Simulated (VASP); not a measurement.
Computed with optB86b-vdW, VASP's PBE PAW potentials (set 64) (plane waves; VASP).

VASP input:

KPOINTS:
```
Automatic mesh
0
gamma
14 14 14
0 0 0
```

### INCAR
```
AGGAC=0.0
ALGO=Normal
EDIFF=1E-7
ENCUT=520
GGA=MK
ISIF=2
ISMEAR=1
LASPH=T
LCHARG=F
LMAXMIX=4
LREAL=F
LUSE_VDW=T
LWAVE=F
NELM=100
PARAM1=0.1234
PARAM2=1.0
PREC=Accurate
SIGMA=0.1
SYSTEM=NbC
```

### POSCAR
```
NbC
1
    0.0000000000     2.2131942707     2.2131942707
    2.2131942707     0.0000000000     2.2131942707
    2.2131942707     2.2131942707     0.0000000000
Nb C
1 1
Direct
  0.0000000000   0.0000000000   0.0000000000
  0.5000000000   0.5000000000   0.5000000000
```

POTCAR, in this order: Nb_sv C (PBE.64 set). Program: vasp_std.

### Question
Estimate the energy per atom (σ→0), pressure, band gap (on the k-mesh).

### Answer

```yaml
energy per atom (σ→0): -8.495 eV/atom
band gap (on the k-mesh): none (metal, semimetal or under 0.01 eV)
pressure: 10.08 GPa
```

File OSZICAR:
```
...
DAV:   8    -0.169933401498E+02   -0.45955E-03   -0.10378E-01  3244   0.347E+00    0.645E-01
DAV:   9    -0.169909604699E+02    0.23797E-02   -0.19764E-02  3484   0.104E+00    0.286E-01
DAV:  10    -0.169912949973E+02   -0.33453E-03   -0.11779E-03  3564   0.467E-01    0.110E-01
DAV:  11    -0.169912148001E+02    0.80197E-04   -0.48764E-04  3036   0.167E-01    0.237E-02
DAV:  12    -0.169912144009E+02    0.39918E-06   -0.26102E-05  3532   0.744E-02    0.551E-03
DAV:  13    -0.169912142735E+02    0.12749E-06   -0.77210E-07  3700   0.782E-03    0.452E-03
DAV:  14    -0.169912142961E+02   -0.22604E-07   -0.44680E-07  3044   0.998E-03
   1 F= -.16991214E+02 E0= -.16990915E+02  d E =-.898185E-03
```

The compound is NbC in the rock salt structure. This cell is one point of a volume scan, at 0.97 of the reference volume. The electron count is odd and the run is not spin-polarised, which forces a metal.
